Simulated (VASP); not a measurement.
# TaCl2F (Cmmm) in VASP: single point with PBE

Aim: the single point of TaCl2F with PBE.

Everything below comes from runs of VASP 6.6.1. Logs are shortened: lines on timing, memory, paths and dates and some standing lists are left out, and cuts for length are marked.

## Step 1: The cell of the first run

It takes space group Cmmm (No. 65, orthorhombic). Conventional cell: a = 6.742 Å, b = 6.798 Å, c = 3.256 Å, α = 90.00°, β = 90.00°, γ = 90.00°. Within 3.4 Å of Ta (site symmetry mmm) lie 4 Cl at 2.39 Å and 2 Ta at 3.26 Å and 4 F at 3.37 to 3.40 Å. Within 3.4 Å of Cl (site symmetry 2/m) lie 2 Ta at 2.39 Å and 2 F at 2.39 Å and 6 Cl at 3.26 to 3.40 Å. F (site symmetry mmm) has 4 Cl at 2.39 Å and 2 F at 3.26 Å and 4 Ta at 3.37 to 3.40 Å within 3.4 Å.

The cell was generated, and may not be a known phase.

## Step 2: Single point, PBE

Input file INCAR:

```
  ALGO = Normal
  EDIFF = 1E-6
  ENCUT = 600
  GGA = PE
  GGA_COMPAT = False
  ISIF = 2
  ISMEAR = 0
  LASPH = True
  LCHARG = False
  LREAL = False
  LWAVE = False
  NBANDS = 24
  NELM = 120
  PREC = Accurate
  SIGMA = 0.15
```

Input file KPOINTS:

```
k-points
0
Gamma
  3 3 3
```

Input file POSCAR:

```
TaCl2F
1.0
    3.3707630889     -3.3992404691      0.0000000000
    3.3707630889      3.3992404691      0.0000000000
    0.0000000000      0.0000000000      3.2556532530
Ta Cl F
1 2 1
Direct
    0.0000000000      0.0000000000      0.5000000000
    0.0000000000      0.5000000000      0.5000000000
    0.5000000000      0.0000000000      0.5000000000
    0.5000000000      0.5000000000      0.5000000000
```

Potentials or basis: VASP PAW PBE potentials, release 64 (Ta_pv, Cl, F).

Started as:

```console
> cat potpaw_PBE.64/Ta_pv/POTCAR potpaw_PBE.64/Cl/POTCAR potpaw_PBE.64/F/POTCAR > POTCAR
> mpirun -np 1 vasp_std > vasp.out
```

OUTCAR:

```text
EDIFF = 1E-6
   ENCUT = 600
   GGA = PE
   ISIF = 2
   ISMEAR = 0
   LASPH = True
   LREAL = False
   NELM = 120
   PREC = Accurate

 ion  position               nearest neighbor table
   1  0.000  0.000  0.500-   2 2.39   3 2.39   2 2.39   3 2.39
   2  0.000  0.500  0.500-   1 2.39   1 2.39
   3  0.500  0.000  0.500-   1 2.39   1 2.39
   4  0.500  0.500  0.500-

  LATTYP: Found a base centered orthorhombic cell.
 ALAT       =     6.7415261778
 B/A-ratio  =     1.0084483482
 C/A-ratio  =     0.4829252557

  Lattice vectors:

 A1 = (   3.3707630889,  -3.3992404691,   0.0000000000)
 A2 = (   3.3707630889,   3.3992404691,   0.0000000000)
 A3 = (   0.0000000000,   0.0000000000,   3.2556532530)

Analysis of symmetry for initial positions (statically):
=====================================================================
 Subroutine PRICEL returns:
 Original cell was already a primitive cell.

 Routine SETGRP: Setting up the symmetry group for a
 base centered orthorhombic supercell.

 Subroutine GETGRP returns: Found  8 space group operations
 (whereof  8 operations were pure point group operations)
 out of a pool of  8 trial point group operations.

The static configuration has the point symmetry D_2h.

Analysis of symmetry for dynamics (positions and initial velocities):
=====================================================================
 Subroutine PRICEL returns:
 Original cell was already a primitive cell.

 Routine SETGRP: Setting up the symmetry group for a
 base centered orthorhombic supercell.

 Subroutine GETGRP returns: Found  8 space group operations
 (whereof  8 operations were pure point group operations)
 out of a pool of  8 trial point group operations.

The dynamic configuration has the point symmetry D_2h.

 Subroutine INISYM returns: Found  8 space group operations
 (whereof  8 operations are pure point group operations),
 and found     1 'primitive' translations

----------------------------------------------------------------------------------------

                                     Primitive cell

  volume of cell :      74.6068

  direct lattice vectors                    reciprocal lattice vectors
     3.370763089 -3.399240469  0.000000000     0.148334364 -0.147091683  0.000000000
     3.370763089  3.399240469  0.000000000     0.148334364  0.147091683  0.000000000
     0.000000000  0.000000000  3.255653253     0.000000000  0.000000000  0.307158018

  length of vectors
     4.787157776  4.787157776  3.255653253     0.208899609  0.208899609  0.307158018

  position of ions in fractional coordinates (direct lattice)
     0.000000000  0.000000000  0.500000000
     0.000000000  0.500000000  0.500000000
     0.500000000  0.000000000  0.500000000
     0.500000000  0.500000000  0.500000000

  ion indices of the primitive-cell ions
   primitive index   ion index
                 1           1
                 2           2
                 3           3
                 4           4

----------------------------------------------------------------------------------------

 KPOINTS: k-points

Automatic generation of k-mesh.
 Grid dimensions read from file:
 generate k-points for:    3    3    3

 Generating k-lattice:

  Cartesian coordinates                     Fractional coordinates (reciprocal lattice)
     0.049444788 -0.049030561  0.000000000     0.333333333  0.000000000  0.000000000
     0.049444788  0.049030561  0.000000000     0.000000000  0.333333333  0.000000000
     0.000000000  0.000000000  0.102386006     0.000000000  0.000000000  0.333333333

  Length of vectors
     0.069633203  0.069633203  0.102386006

  Shift w.r.t. Gamma in fractional coordinates (k-lattice)
     0.000000000  0.000000000  0.000000000

 Subroutine IBZKPT returns following result:
 ===========================================

 Found      8 irreducible k-points:

 Following reciprocal coordinates:
            Coordinates               Weight
  0.000000  0.000000  0.000000      1.000000
  0.333333  0.000000  0.000000      4.000000
  0.333333  0.333333  0.000000      2.000000
 -0.333333  0.333333  0.000000      2.000000
  0.000000  0.000000  0.333333      2.000000
  0.333333  0.000000  0.333333      8.000000
  0.333333  0.333333  0.333333      4.000000
 -0.333333  0.333333  0.333333      4.000000
   k-points           NKPTS =      8   k-points in BZ     NKDIM =      8   number of bands    NBANDS=     24
   number of dos      NEDOS =    301   number of ions     NIONS =      4
   total plane-waves  NPLWV =  44800
   dimension x,y,z NGX =    40 NGY =   40 NGZ =   28
   dimension x,y,z NGXF=    80 NGYF=   80 NGZF=   56
   ions per type =               1   2   1
   NGX,Y,Z   is equivalent  to a cutoff of  13.89, 13.89, 14.30 a.u.
   NGXF,Y,Z  is equivalent  to a cutoff of  27.78, 27.78, 28.60 a.u.
 SYSTEM =  unknown system
   PREC   = accura    normal or accurate (medium, high low for compatibility)
   ISTART =      0    job   : 0-new  1-cont  2-samecut
   ICHARG =      2    charge: 1-file 2-atom 10-const
   ISPIN  =      1    spin polarized calculation?
   LNONCOLLINEAR =      F non collinear calculations
   LSORBIT =      F    spin-orbit coupling
   LASPH  =      T    aspherical Exc in radial PAW
   ENCUT  =  600.0 eV  44.10 Ry    6.64 a.u.   9.56  9.56  6.50*2*pi/ulx,y,z
   NELM   =    120;   NELMIN=  2; NELMDL= -5     # of ELM steps
   EDIFF  = 0.1E-05   stopping-criterion for ELM
   LREAL  =      F    real-space projection
   EDIFFG = 0.1E-04   stopping-criterion for IOM
   NSW    =      0    number of steps for IOM
   IBRION =     -1    ionic relax: 0-MD 1-quasi-New 2-CG
   NFREE  =      0    steps in history (QN), initial steepest desc. (CG)
   ISIF   =      2    stress and relaxation
   ISYM   =      2    0-nonsym 1-usesym 2-fastsym
   POTIM  = 0.5000    time-step for ionic-motion
   TEBEG  =    0.0;   TEEND  =   0.0 temperature during run
   PSTRESS=    0.0 pullay stress
   NELECT =      32.0000    total number of electrons
   NUPDOWN=      -1.0000    fix difference up-down
   EMIN   =  10.00;   EMAX   =-10.00  energy-range for DOS
   EFERMI =   0.00;   METHOD = LEGACY
   ISMEAR =     0;   SIGMA  =   0.15  broadening in eV -4-tet -1-fermi 0-gaus
   EFERMI_NEDOS =   21; number of points for ismear=-14 and -15
   IALGO  =     38    algorithm
   IMIX   =      4    mixing-type and parameters
     AMIX     =   0.40;   BMIX     =  1.00
     AMIX_MAG =   1.60;   BMIX_MAG =  1.00
  volume/ion in A,a.u.               =      18.65       125.87
  Fermi-wavevector in a.u.,A,eV,Ry     =   1.234616  2.333087 20.739059  1.524278
  Thomas-Fermi vector in A             =   2.369299
   LORBIT       =      0    0 simple, 1 ext, 2 COOP (PROOUT), +10 PAW based schemes
   GGA     = PE    functional components
   LHFCALC =     F    Hartree Fock is set to
   AEXX    =    0.0000 exact exchange contribution
   IVDW    =     0    specifies the selected vdW correction
   LEPSILON=     F    determine dielectric tensor
   LRPA    =     F    only Hartree local field effects (RPA)
 non-spin polarized calculation
 Gauss-broadening in eV      SIGMA  =   0.15
  energy-cutoff  :      600.00
  volume of cell :       74.61
 maximum number of plane-waves:      2509
 NGX is ok and might be reduce to    40
   NGX = 19   NGY = 19   NGZ = 13

 number of electron      32.0000005 magnetization

 Free energy of the ion-electron system (eV)
  ---------------------------------------------------
  ext. energy  EPLUGINS =         0.00000000
  ---------------------------------------------------
  free energy    TOTEN  =       -18.35581129 eV

  energy without entropy =      -18.33996322  energy(sigma->0) =      -18.34788725

 E-fermi :   3.4436     XC(G=0):  -9.9222

 val. band max:        3.2251494547   @ k =   0.3333   0.3333   0.3333
 cond. band min:       3.4891340901   @ k =   0.0000   0.0000   0.0000
 fundamental gap:      0.2639846354
 Fermi energy:         3.4436222348

 k-point     1 :       0.0000    0.0000    0.0000
  band No.  band energies     occupation
      1     -32.3283      2.00000
      2     -32.3276      2.00000
      3     -31.9396      2.00000
      4     -17.5868      2.00000
      5     -13.5308      2.00000
      6     -13.3161      2.00000
[... 16 lines left out ...]
     23      12.4257      0.00000
     24      12.4667      0.00000

 k-point     2 :       0.3333    0.0000    0.0000
  band No.  band energies     occupation
      1     -32.3385      2.00000
      2     -32.3277      2.00000
      3     -31.9394      2.00000
      4     -17.5181      2.00000
      5     -13.6091      2.00000
      6     -13.0756      2.00000
[... 16 lines left out ...]
     23      11.3402      0.00000
     24      11.7747      0.00000

 k-point     3 :       0.3333    0.3333    0.0000
  band No.  band energies     occupation
      1     -32.3385      2.00000
      2     -32.3380      2.00000
      3     -31.9393      2.00000
      4     -17.4661      2.00000
      5     -13.2839      2.00000
      6     -13.2210      2.00000
[... 16 lines left out ...]
     23      10.6774      0.00000
     24      12.7468      0.00000

 k-point     4 :      -0.3333    0.3333    0.0000
  band No.  band energies     occupation
      1     -32.3385      2.00000
      2     -32.3380      2.00000
      3     -31.9393      2.00000
      4     -17.4664      2.00000
      5     -13.2969      2.00000
      6     -13.2067      2.00000
[... 16 lines left out ...]
     23      10.6681      0.00000
     24      12.7394      0.00000

 k-point     5 :       0.0000    0.0000    0.3333
  band No.  band energies     occupation
      1     -32.3137      2.00000
      2     -32.3130      2.00000
      3     -32.0945      2.00000
      4     -17.5195      2.00000
      5     -13.2443      2.00000
      6     -13.0529      2.00000
[... 16 lines left out ...]
     23      12.5785      0.00000
     24      12.6481      0.00000

 k-point     6 :       0.3333    0.0000    0.3333
  band No.  band energies     occupation
      1     -32.3236      2.00000
      2     -32.3131      2.00000
      3     -32.0943      2.00000
      4     -17.4589      2.00000
      5     -13.3220      2.00000
      6     -12.8007      2.00000
[... 16 lines left out ...]
     23      12.0420      0.00000
     24      12.4129      0.00000

 k-point     7 :       0.3333    0.3333    0.3333
  band No.  band energies     occupation
      1     -32.3236      2.00000
      2     -32.3230      2.00000
      3     -32.0941      2.00000
      4     -17.4127      2.00000
      5     -12.9952      2.00000
      6     -12.9398      2.00000
[... 16 lines left out ...]
     23      11.2361      0.00000
     24      12.6995      0.00000

 k-point     8 :      -0.3333    0.3333    0.3333
  band No.  band energies     occupation
      1     -32.3236      2.00000
      2     -32.3231      2.00000
      3     -32.0941      2.00000
      4     -17.4130      2.00000
      5     -13.0077      2.00000
      6     -12.9261      2.00000
[... 16 lines left out ...]
     23      11.2479      0.00000
     24      12.7096      0.00000

------------------------ aborting loop because EDIFF is reached ----------------------------------------

  FORCE on cell =-STRESS in cart. coord.  units (eV):
  Direction    XX          YY          ZZ          XY          YZ          ZX
  --------------------------------------------------------------------------------------
  -------------------------------------------------------------------------------------
  Total        0.3641919      0.2304521     -0.3441775      0.0000000      0.0000000      0.0000000
  in kB        7.8210056      4.9489492     -7.3911973      0.0000000      0.0000000      0.0000000
  external PRESSURE =       1.7929191 kB  Pullay stress =       0.0000000 kB

 VOLUME and BASIS-vectors are now :
 -----------------------------------------------------------------------------
  energy-cutoff  :      600.00
  volume of cell :       74.61
      direct lattice vectors                 reciprocal lattice vectors
     3.370763089 -3.399240469  0.000000000     0.148334364 -0.147091683  0.000000000
     3.370763089  3.399240469  0.000000000     0.148334364  0.147091683  0.000000000
     0.000000000  0.000000000  3.255653253     0.000000000  0.000000000  0.307158018

 POSITION                                       TOTAL-FORCE (eV/Angst)
 -----------------------------------------------------------------------------------
      0.00000      0.00000      1.62783        -0.000000     -0.000000      0.000000
      1.68538      1.69962      1.62783        -0.000000     -0.000000      0.000000
      1.68538     -1.69962      1.62783        -0.000000     -0.000000      0.000000
      3.37076      0.00000      1.62783         0.000000      0.000000      0.000000
 -----------------------------------------------------------------------------------
    total drift:                                0.000000      0.000000     -0.000000

  FREE ENERGIE OF THE ION-ELECTRON SYSTEM (eV)
  ---------------------------------------------------
  free  energy   TOTEN  =       -18.3558112946 eV

  energy  without entropy=      -18.3399632152  energy(sigma->0) =      -18.34788725
```

Wall time 13 s (1 thread of Intel Xeon 8481C, shared host); peak memory 0.21 GiB.

What came out:

* Free energy: -18.3558 eV
* Pressure: 0.2 GPa
* Band gap on the k mesh: zero (filled and empty bands touch)

Caveat: the k points lie up to 0.64 Å⁻¹ apart; spin-orbit coupling is left out, which moves the levels of the heavy elements.

The gap in the log of VASP goes by the Fermi energy; the results here count the filled bands.